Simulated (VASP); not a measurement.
Level of theory: PBE GGA, VASP's PBE PAW potentials (set 64) (plane waves; VASP).

VASP ran on this input.

### INCAR
```
SYSTEM = ZnO
PREC = Normal; ENCUT = 500; LREAL = .FALSE.
LASPH = .TRUE.; NBANDS = 128
EDIFF = 1E-8; NELM = 1; ALGO = Exact
ISMEAR = 0; SIGMA = 0.01
GGA = PE
LWAVE = .TRUE.; LCHARG = .FALSE.
LOPTICS = .TRUE.
```

**POSCAR**
```
ZnO
1
    1.6250000000    -2.8145830000     0.0000000000
    1.6250000000     2.8145830000     0.0000000000
    0.0000000000     0.0000000000     5.2100000000
Zn O
2 2
Direct
  0.6666670000   0.3333330000   0.5000000000
  0.3333330000   0.6666670000   0.0000000000
  0.6666670000   0.3333330000   0.8820000000
  0.3333330000   0.6666670000   0.3820000000
```

KPOINTS:
```
Automatic mesh
0
Gamma
4 4 2
0 0 0
```

POTCAR, in this order: Zn_sv_GW O_GW_new (PBE.64 set). Program: vasp_std. Read from the step before: WAVECAR.

Output of the run:

### OUTCAR
```
 ion  position               nearest neighbor table
   1  0.667  0.333  0.500-   4 1.97   4 1.97   4 1.97   3 1.99
   2  0.333  0.667  0.000-   3 1.97   3 1.97   3 1.97   4 1.99
   3  0.667  0.333  0.882-   2 1.97   2 1.97   2 1.97   1 1.99
   4  0.333  0.667  0.382-   1 1.97   1 1.97   1 1.97   2 1.99
  LATTYP: Found a hexagonal cell.
 ALAT       =     3.2500003791
 C/A-ratio  =     1.6030767361
 Subroutine PRICEL returns:
 Original cell was already a primitive cell.
 Subroutine GETGRP returns: Found 12 space group operations
The static configuration has the point symmetry C_3v.
 The point group associated with its full space group is C_6v.
The dynamic configuration has the point symmetry C_3v.
 Subroutine INISYM returns: Found 12 space group operations
 Subroutine IBZKPT returns following result:
 Found      8 irreducible k-points:

 Following reciprocal coordinates:
            Coordinates               Weight
  0.000000  0.000000  0.000000      1.000000
  0.250000  0.000000  0.000000      6.000000
  0.500000  0.000000  0.000000      3.000000
  0.250000  0.250000  0.000000      6.000000
  0.000000  0.000000  0.500000      1.000000
  0.250000  0.000000  0.500000      6.000000
  0.500000  0.000000  0.500000      3.000000
  0.250000  0.250000  0.500000      6.000000
   k-points           NKPTS =      8   k-points in BZ     NKDIM =      8   number of bands    NBANDS=    128
   number of dos      NEDOS =    301   number of ions     NIONS =      4
   total plane-waves  NPLWV =   9072
   dimension x,y,z NGX =    18 NGY =   18 NGZ =   28
   dimension x,y,z NGXF=    36 NGYF=   36 NGZF=   56
   ions per type =               2   2
   PREC   = normal    normal or accurate (medium, high low for compatibility)
   ISTART =      1    job   : 0-new  1-cont  2-samecut
   ICHARG =      0    charge: 1-file 2-atom 10-const
   ISPIN  =      1    spin polarized calculation?
   LNONCOLLINEAR =      F non collinear calculations
   LSORBIT =      F    spin-orbit coupling
   INIWAV =      1    electr: 0-lowe 1-rand  2-diag
   ENCUT  =  500.0 eV  36.75 Ry    6.06 a.u.   5.93  5.93  9.50*2*pi/ulx,y,z
   NELM   =      1;   NELMIN=  2; NELMDL=  0     # of ELM steps
   EDIFF  = 0.1E-07   stopping-criterion for ELM
   LREAL  =      F    real-space projection
   NLSPLINE    = F    spline interpolate recip. space projectors
   LMAXMIX     =    2 max onsite mixed and CHGCAR
   VOSKOWN=      0    Vosko Wilk Nusair interpolation
   EDIFFG = 0.1E-06   stopping-criterion for IOM
   NSW    =      0    number of steps for IOM
   NBLOCK =      1;   KBLOCK =      1    inner block; outer block
   IBRION =     -1    ionic relax: 0-MD 1-quasi-New 2-CG
   NFREE  =      0    steps in history (QN), initial steepest desc. (CG)
   ISIF   =      2    stress and relaxation
   ISYM   =      2    0-nonsym 1-usesym 2-fastsym
   TEIN   =    0.0    initial temperature
   TEBEG  =    0.0;   TEEND  =   0.0 temperature during run
   SMASS  =  -3.00    Nose mass-parameter (am)
   PSTRESS=    0.0 pullay stress
   NELECT =      52.0000    total number of electrons
   EFERMI =   0.00;   METHOD = LEGACY
   ISMEAR =     0;   SIGMA  =   0.01  broadening in eV -4-tet -1-fermi 0-gaus
   IALGO  =     90    algorithm
   LDIAG  =      T    sub-space diagonalisation (order eigenvalues)
   IMIX   =      4    mixing-type and parameters
     AMIX     =   0.40;   BMIX     =  1.00
     AMIX_MAG =   1.60;   BMIX_MAG =  1.00
     AMIN     =   0.10
   GGA     = PE    functional components
   VOSKOWN =     0    Vosko Wilk Nusair interpolation
   LHFCALC =     F    Hartree Fock is set to
   LHFONE  =     F    Hartree Fock one center treatment
   AEXX    =    0.0000 exact exchange contribution
   IVDW    =     0    specifies the selected vdW correction
   LEPSILON=     F    determine dielectric tensor
...
```

File OSZICAR:
```
       N       E                     dE             d eps       ncg     rms          rms(c)
DIA:   1    -0.178808685711E+02   -0.17881E+02    0.00000E+00     0   0.000E+00
   1 F= -.17880869E+02 E0= -.17880869E+02  d E =0.000000E+00
 imaginary and real dielectric function
```

### OUTCAR
```


 plasma frequency squared (from intraband transitions) (eV^2)
  --------------------------------------------------------------------------------------
       0.000       0.000       0.000
       0.000       0.000       0.000
       0.000       0.000       0.000

 plasma frequency squared (from interband transitions, int dw w eps(2)(w)) (eV^2)
  --------------------------------------------------------------------------------------
     841.388       0.000      -0.000       0.000       0.000      -0.000
       0.000      -0.000     841.388       0.000       0.000       0.000
       0.000       0.000       0.000      -0.000     837.246       0.000
```
(Selected blocks of OUTCAR.)

**OUTCAR**
```
 val. band max:        3.5104952528   @ k =   0.0000   0.0000   0.0000

 cond. band min:       4.3078072247   @ k =   0.0000   0.0000   0.0000



 k-point     1 :       0.0000    0.0000    0.0000
  band No.  band energies     occupation
      1    -119.9192      2.00000
      2    -119.9191      2.00000
      3     -74.1401      2.00000
      4     -74.1363      2.00000
      5     -74.1263      2.00000
      6     -74.1262      2.00000
      7     -74.1258      2.00000
      8     -74.1258      2.00000
      9     -14.5467      2.00000
     10     -13.8161      2.00000
     11      -2.2081      2.00000
     12      -2.2080      2.00000
     13      -2.1238      2.00000
     14      -2.0747      2.00000
     15      -2.0256      2.00000
     16      -2.0256      2.00000
     17      -1.0400      2.00000
     18      -1.0400      2.00000
     19      -0.8297      2.00000
     20      -0.8297      2.00000
     21      -0.5380      2.00000
     22       2.7285      2.00000
     23       2.7287      2.00000
     24       3.4158      2.00000
     25       3.5102      2.00000
     26       3.5105      2.00000
     27       4.3078      0.00000
     28       8.7067      0.00000
     29      11.7574      0.00000
     30      16.3642      0.00000
     31      16.3642      0.00000
     32      17.5923      0.00000
     33      17.6259      0.00000
     34      17.6259      0.00000
     35      20.0057      0.00000
     36      21.6813      0.00000
     37      21.6813      0.00000
     38      23.3397      0.00000
     39      23.3398      0.00000
     40      23.3920      0.00000
     41      24.7659      0.00000
     42      26.6260      0.00000
     43      28.3393      0.00000
     44      28.3395      0.00000
     45      31.0156      0.00000
     46      31.8708      0.00000
     47      31.8710      0.00000
     48      32.2973      0.00000
     49      34.5436      0.00000
     50      34.5438      0.00000
     51      38.0132      0.00000
     52      38.0133      0.00000
...
```

This step diagonalises the Hamiltonian once, starting from the orbitals in WAVECAR, and doesn't update the density to self-consistency. Its total energy is therefore only as good as the density of the step before.

The compound is ZnO in the wurtzite structure. The cell was not relaxed at this level. The k-mesh is coarse (spacing up to 0.60 per Å, 2π included), so the numbers may not be converged in it.
